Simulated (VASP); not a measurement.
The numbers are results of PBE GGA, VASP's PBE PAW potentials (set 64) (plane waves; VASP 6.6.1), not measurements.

Input for VASP

POSCAR:
```
Pt(211) slab
1
    6.8705662287     0.0000000000     0.0000000000
    0.0000000000     2.8048974085    -0.0000000000
   -0.0000000000    -0.0000000000    24.8952367509
Pt
12
Direct
  0.6806937801   0.2500000000   0.3276842803
  0.0040894785   0.7500000000   0.3529990180
  0.3274983404   0.2500000000   0.3796444632
  0.6549874090   0.7500000000   0.4207025695
  0.0027745023   0.2500000000   0.4511831674
  0.3307523880   0.7500000000   0.4833004955
  0.6692476120   0.2500000000   0.5166995045
  0.9972254977   0.7500000000   0.5488168326
  0.3450125910   0.2500000000   0.5792974305
  0.6725016596   0.7500000000   0.6203555368
  0.9959105215   0.2500000000   0.6470009820
  0.3193062199   0.7500000000   0.6723157197
```

**KPOINTS**
```
Automatic mesh
0
Gamma
4 10 1
0 0 0
```

### INCAR
```
ALGO = Normal
DIPOL = 0.5 0.5 0.5
EDIFF = 1E-5
EDIFFG = -0.03
ENCUT = 400
GGA = PE
IBRION = 2
IDIPOL = 3
ISIF = 2
ISMEAR = 1
LASPH = .TRUE.
LCHARG = .FALSE.
LDIPOL = .TRUE.
LMAXMIX = 6
LREAL = .FALSE.
LWAVE = .TRUE.
NELM = 100
NELMIN = 4
NSW = 120
PREC = Normal
SIGMA = 0.1
SYSTEM = Pt(211) slab
```

POTCAR, in this order: Pt (PBE.64 set). Program: vasp_std.

What will the output report for the number of irreducible k-points (NKPTS), largest plane-wave count, number of space-group operations, FFT grid (NGX, NGY, NGZ)?

```
Property                                        Value
--------------------------------------  -------------
number of irreducible k-points (NKPTS)             18
largest plane-wave count                         8798
number of space-group operations                    4
FFT grid (NGX, NGY, NGZ)                36 × 14 × 126
```

The cell is a thin slab with vacuum, built from Pt (fcc): (211) face.
